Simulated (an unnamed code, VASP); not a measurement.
# Cross-check of MoP2SeS (blue phosphorene under 2H-MoSSe, AC) between VASP and the unnamed code, part 2 of 2

Aim: how closely do two programs agree when they are given the same cell, functional and k mesh? Of the first pair: The structure shown is the start of the unnamed-code relaxation below; VASP solves that cell, so the two are compared at the walk's first step.

VASP 6.6.1 and the unnamed code.

So far: Starting point; the unnamed code: relaxation, PBE with D3(BJ); VASP: single point, PBE with D3(BJ), start cell, pair 1.

### Step 4. Comparison

Known differences besides the potentials themselves: the unnamed code cuts the interaction across the vacuum, VASP repeats the sheet with a dipole correction (LDIPOL); the data sets hold 46 valence electrons in the unnamed code (on its default PAW (the set named soft_2) files) and 36 in VASP; the cutoff is 420 eV in the unnamed code and 400 eV in VASP. Total energies have different zeros and are not compared.

Forces (eV/Å; atoms numbered as in POSCAR):

```csv
atom,"unnamed code x, y, z","VASP x, y, z"
P1,"0.000, 0.000, -0.003","0.000, 0.000, 0.083"
P2,"0.000, 0.000, 0.009","0.000, 0.000, -0.078"
Se3,"0.000, 0.000, 1.600","0.000, 0.000, 1.574"
Mo4,"0.000, 0.000, -0.452","0.000, 0.000, -0.424"
S5,"0.000, 0.000, -1.154","0.000, 0.000, -1.155"
```

The forces differ by 33 meV/Å r.m.s., which is 6.4 % of the r.m.s. force of 0.517 eV/Å (both taken over all components). Where the cell holds vacuum, a pressure given here is an average over it and none of the material.

### Step 5. The unnamed code: relaxation, PBE with D3(BJ)

This run makes the geometry at which the two programs are then compared.

The structure compared here is the end of the unnamed-code relaxation.

This is the run of step 2 again, met here at its other cell.

### Step 6. VASP: single point, PBE with D3(BJ), relaxed cell, pair 2

The same cell, functional, mesh and smearing now go to VASP, with its own data sets.

The input, INCAR:

```
SYSTEM = MoP2SeS
PREC = Accurate
ENCUT = 400
EDIFF = 1E-06
NELM = 120
ISMEAR = -1
SIGMA = 0.05
LREAL = .FALSE.
ALGO = Normal
GGA = PE
IVDW = 12
NBANDS = 24
LASPH = .TRUE.
LORBIT = 11
LWAVE = .FALSE.
LCHARG = .FALSE.
ISIF = 2
LDIPOL = .TRUE.
IDIPOL = 3
DIPOL = 0.5 0.5 0.329
LVHAR = .TRUE.
GGA_COMPAT = .FALSE.
EFERMI = MIDGAP
NELMDL = -8
KPAR = 2
```

The input, POSCAR:

```
MoP2SeS
1.0
    3.2324322589      0.0000000000      0.0000000000
   -1.6162161295      2.7993684523      0.0000000000
    0.0000000000      0.0000000000     39.3661427532
P Se Mo S
2 1 1 1
Direct
    0.6666666667      0.3333333333      0.2292333596
    0.3333333333      0.6666666667      0.2609333374
    0.0000000000      0.0000000000      0.3419330177
    0.6666666667      0.3333333333      0.3851733311
    0.0000000000      0.0000000000      0.4240230610
```

The input, KPOINTS:

```
Automatic mesh
0
Gamma
12 12 1
0 0 0
```

Potentials, in the order of the species: P, Se, Mo_sv and S (PBE family, release 64).

On the command line:

```console
$ mpirun -np 2 vasp_std
```

Numbers of over 12 decimals in the logs are rounded to 6 here.

The log of the run:

```text
[... set-up lines as in an earlier step ...]
 entering main loop
       N       E                     dE             d eps       ncg     rms          rms(c)
DAV:   1     0.209497121898E+03    0.20950E+03   -0.14819E+04  1216   0.926E+02
DAV:   2    -0.111761848674E+02   -0.22067E+03   -0.21435E+03  1312   0.210E+02
DAV:   3    -0.324840517121E+02   -0.21308E+02   -0.21174E+02  1192   0.635E+01
DAV:   4    -0.328964068832E+02   -0.41236E+00   -0.41023E+00  1232   0.101E+01
[...]
DAV:  25    -0.315418019892E+02   -0.35737E-05   -0.75589E-08   712   0.687E-04    0.212E-04
DAV:  26    -0.315418031504E+02   -0.11612E-05   -0.22598E-08   600   0.384E-04    0.882E-05
DAV:  27    -0.315418038027E+02   -0.65229E-06   -0.96461E-09   536   0.278E-04
   1 F= -.33245860E+02 E0= -.33245858E+02  d E =-.356492E-05
```

From OUTCAR (step 6):

```text
 Edisp (eV)   -1.70406

  Total      -0.15714    -0.15714    -0.19376     0.00000    -0.00000    -0.00000
  in kB      -0.70677    -0.70677    -0.87150     0.00000    -0.00000    -0.00000
  external pressure =       -0.76 kB  Pullay stress =        0.00 kB

 POSITION                                       TOTAL-FORCE (eV/Angst)
 -----------------------------------------------------------------------------------
      1.61622      0.93312      9.02403         0.000000     -0.000000      0.092364
     -0.00000      1.86625     10.27194         0.000000      0.000000     -0.093242
      0.00000      0.00000     13.46058         0.000000      0.000000     -0.034594
      1.61622      0.93312     15.16279        -0.000000     -0.000000      0.044995
      0.00000      0.00000     16.69215         0.000000     -0.000000     -0.009523
 -----------------------------------------------------------------------------------
    total drift:                               -0.000000      0.000000     -0.000235

  FREE ENERGIE OF THE ION-ELECTRON SYSTEM (eV)
  ---------------------------------------------------
  free  energy   TOTEN  =       -33.2458599808 eV

  energy  without entropy=      -33.2458564158  energy(sigma->0) =      -33.24585820

[... 1 part as in an earlier step ...]

[... 2 further parts left out ...]
[key lines of the parts left out:]
E-fermi :  -1.8810
```

### Step 7. Comparison

What differs besides the data sets and the points named for the pairs above, as far as they apply: the data sets hold 46 valence electrons in the unnamed code (on its default PAW (the set named soft_2) files) and 36 in VASP. Total energies have different zeros and are not compared.

Both answers:

```csv
quantity,unnamed code,VASP,difference
gap on the k mesh (eV),0.965,1.006,-0.041
```

Forces (eV/Å; atoms numbered as in POSCAR):

```csv
atom,"unnamed code x, y, z","VASP x, y, z"
P1,"0.000, 0.000, 0.002","0.000, 0.000, 0.092"
P2,"0.000, 0.000, -0.001","0.000, 0.000, -0.093"
Se3,"0.000, 0.000, 0.002","0.000, 0.000, -0.035"
Mo4,"0.000, 0.000, 0.001","0.000, 0.000, 0.045"
S5,"0.000, 0.000, -0.004","0.000, 0.000, -0.010"
```

The forces differ by 37 meV/Å r.m.s., where the r.m.s. force is 0.001 eV/Å in the unnamed code and 0.037 eV/Å in VASP: the atoms lie near their places of rest in the unnamed code, so a percentage would say little (all taken over all components). A gap on the mesh is an upper bound, since the band edges may lie between its points. Where the cell holds vacuum, a pressure given here is an average over it and none of the material.

### Step 8. Results

```json
{"r.m.s. force difference (single point, PBE with D3(BJ), start cell, pair 1)": "6.4 % of the r.m.s. force", "r.m.s. force difference (single point, PBE with D3(BJ), relaxed cell, pair 2)": "37 meV/Å", "difference in gap on the k mesh (single point, PBE with D3(BJ), relaxed cell, pair 2)": "-0.041 eV"}
```

**Reading.** The r.m.s. force difference is 37 meV/Å (single point, PBE with D3(BJ), relaxed cell, pair 2), beyond the 12 meV/Å picked in this series as the mark of a large difference. The data sets hold unlike numbers of valence electrons (46 in the unnamed code and 36 in VASP), so part of the differences may come from the potentials. What causes the difference of the single point, PBE with D3(BJ), start cell, pair 1 pair stays open here. What causes the difference of the single point, PBE with D3(BJ), relaxed cell, pair 2 pair stays open here. How closely two codes agree says nothing of how well the functional describes the real material.

[Lines on the potential files, build, host, timing and source positions are cut from VASP's logs without a mark.]

[Logs are printed without paths, hosts, clocks, repeated set-up lines and the standing remarks that a program may print on its own settings, such as how far it seeks lower states.]

[Hosts, paths, dates, database ids (printed as entryN), source tags and the programs' standing remarks are cut or masked in the printed files.]

[VASP runs that did not converge can be left out without a line of their own.]
